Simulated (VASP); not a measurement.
Computed with LDA (Ceperley-Alder, Perdew-Zunger), VASP's LDA PAW potentials (set 64) (plane waves; VASP).

VASP input:

File POSCAR:
```
ZrSi2
1
    1.8417400000    -7.4355700000     0.0000000000
    1.8417400000     7.4355700000     0.0000000000
    0.0000000000     0.0000000000     3.6732500000
Zr Si
2 4
Direct
  0.8866540000   0.1098110000   0.7525580000
  0.1132400000   0.9040280000   0.2608200000
  0.4610870000   0.5660640000   0.2506140000
  0.5595090000   0.4395950000   0.7488520000
  0.2337340000   0.7361840000   0.7567010000
  0.7457760000   0.2443190000   0.2304550000
```

**INCAR**
```
SIGMA = 0.05
ISMEAR = 0
NELM = 100   ! most electronic steps
LCHARG = .FALSE.
LASPH = .TRUE.
ENCUT = 300
ALGO = Normal
ISIF = 2   ! forces and stress, cell fixed
EDIFF = 1E-6   ! SCF stop (eV)
PREC = Accurate
LMAXMIX = 4
LWAVE = .FALSE.
SYSTEM = ZrSi2
LREAL = .FALSE.   ! projection in real space or not
```

File KPOINTS:
```
Automatic mesh
0
G
  5 5 5
```

POTCAR, in this order: Zr_sv Si (LDA.64 set). Program: vasp_std.

Output of the run:

**OSZICAR**
```
       N       E                     dE             d eps       ncg     rms          rms(c)
DAV:   1     0.185663510652E+03    0.18566E+03   -0.15020E+04  3104   0.103E+03
DAV:   2    -0.311734169411E+02   -0.21684E+03   -0.21452E+03  3664   0.295E+02
DAV:   3    -0.477905653550E+02   -0.16617E+02   -0.16542E+02  5712   0.601E+01
DAV:   4    -0.483149962592E+02   -0.52443E+00   -0.52391E+00  3864   0.116E+01
DAV:   5    -0.483348663654E+02   -0.19870E-01   -0.19869E-01  4944   0.184E+00    0.238E+01
DAV:   6    -0.468247271167E+02    0.15101E+01   -0.66098E+00  3792   0.127E+01    0.984E+00
DAV:   7    -0.467420483036E+02    0.82679E-01   -0.58418E-01  4976   0.366E+00    0.316E+00
DAV:   8    -0.467243580391E+02    0.17690E-01   -0.69983E-02  3896   0.150E+00    0.639E-01
DAV:   9    -0.467236270377E+02    0.73100E-03   -0.82016E-03  4600   0.605E-01    0.216E-01
DAV:  10    -0.467235223289E+02    0.10471E-03   -0.15227E-03  4320   0.253E-01    0.112E-01
DAV:  11    -0.467235005643E+02    0.21765E-04   -0.30778E-04  4272   0.130E-01    0.365E-02
DAV:  12    -0.467234971493E+02    0.34150E-05   -0.52287E-05  4152   0.505E-02    0.157E-02
DAV:  13    -0.467234964084E+02    0.74092E-06   -0.58805E-06  3992   0.178E-02
   1 F= -.46723496E+02 E0= -.46722043E+02  d E =-.290610E-02
```

**OUTCAR**
```
------------------------ aborting loop because EDIFF is reached ----------------------------------------
  FORCE on cell =-STRESS in cart. coord.  units (eV):
  Direction    XX          YY          ZZ          XY          YZ          ZX
  --------------------------------------------------------------------------------------
  Total       -2.1966786     -3.8961202     -3.5514803      0.3017483      0.2284184     -0.0775957
  in kB      -34.9827562    -62.0468667    -56.5583743      4.8054308      3.6376310     -1.2357353
  external PRESSURE =     -51.1959991 kB  Pullay stress =       0.0000000 kB
  volume of cell :      100.61
      direct lattice vectors                 reciprocal lattice vectors
     1.841740000 -7.435570000  0.000000000     0.271482403 -0.067244340  0.000000000
     1.841740000  7.435570000  0.000000000     0.271482403  0.067244340  0.000000000
     0.000000000  0.000000000  3.673250000     0.000000000  0.000000000  0.272238481
 POSITION                                       TOTAL-FORCE (eV/Angst)
 -----------------------------------------------------------------------------------
      1.83523     -5.77627      2.76433         0.298490     -1.121845     -0.196730
      1.87354      5.87996      0.95806        -0.450238      0.007233     -0.584603
      1.89175      0.78056      0.92057        -0.437110     -0.212752      0.019615
      1.84009     -0.89163      2.75072         0.298986      0.754249      0.425164
      1.78634      3.73600      2.77955         0.298220      0.135650     -0.176510
      1.82350     -3.72862      0.84652        -0.008348      0.437464      0.513065
 -----------------------------------------------------------------------------------
    total drift:                                0.000063      0.000203      0.000174
  FREE ENERGIE OF THE ION-ELECTRON SYSTEM (eV)
  ---------------------------------------------------
  free  energy   TOTEN  =       -46.7234964084 eV

  energy  without entropy=      -46.7205903066  energy(sigma->0) =      -46.72204336
```
(Selected blocks of OUTCAR.)

### OUTCAR
```
 val. band max:        9.8367649744   @ k =  -0.4000   0.4000   0.4000

 cond. band min:       9.8544869232   @ k =   0.2000   0.0000   0.0000


 Fermi energy:         9.8541522425

 k-point     1 :       0.0000    0.0000    0.0000
  band No.  band energies     occupation
      1     -38.5694      2.00000
      2     -38.5545      2.00000
      3     -16.9628      2.00000
      4     -16.8244      2.00000
      5     -16.8173      2.00000
      6     -16.7870      2.00000
      7     -16.7779      2.00000
      8     -16.7493      2.00000
      9      -2.1493      2.00000
     10      -0.3841      2.00000
     11       1.9671      2.00000
     12       6.2786      2.00000
     13       6.7950      2.00000
     14       6.9464      2.00000
     15       7.0866      2.00000
     16       7.4787      2.00000
     17       7.5062      2.00000
     18       7.8208      2.00000
     19       7.8413      2.00000
     20      10.0116      0.00001
     21      10.9393      0.00000
     22      11.0245      0.00000
     23      11.2002      0.00000
     24      11.4954      0.00000

 k-point     2 :       0.2000    0.0000    0.0000
  band No.  band energies     occupation
      1     -38.5659      2.00000
      2     -38.5510      2.00000
      3     -16.9495      2.00000
      4     -16.8901      2.00000
      5     -16.8501      2.00000
      6     -16.8163      2.00000
      7     -16.7711      2.00000
      8     -16.7433      2.00000
      9      -1.6676      2.00000
     10      -0.2689      2.00000
     11       2.5412      2.00000
     12       4.3649      2.00000
     13       6.0775      2.00000
     14       6.9617      2.00000
     15       7.2275      2.00000
     16       7.3870      2.00000
     17       7.5184      2.00000
     18       7.9285      2.00000
     19       8.2695      2.00000
     20       9.8545      0.99245
     21      10.3719      0.00000
     22      10.9038      0.00000
     23      10.9969      0.00000
     24      11.5415      0.00000
...
```

At this cut-off the stress carries a Pulay error, which pulls relaxed volumes low.

The run is metallic: the "val. band max" and "cond. band min" lines only mark the levels next to the Fermi energy on this mesh, not a gap.

The structure comes from a computed database's ZrSi2 entry. The cell was not relaxed at this level, atoms are displaced from their ideal sites. The k-mesh is coarse (spacing up to 0.35 per Å, 2π included), so the numbers may not be converged in it. The run is one of a series of settings (GGA removed, POTCAR Zr_sv Si (LDA.64 set) against the base run), some of them coarse on purpose.
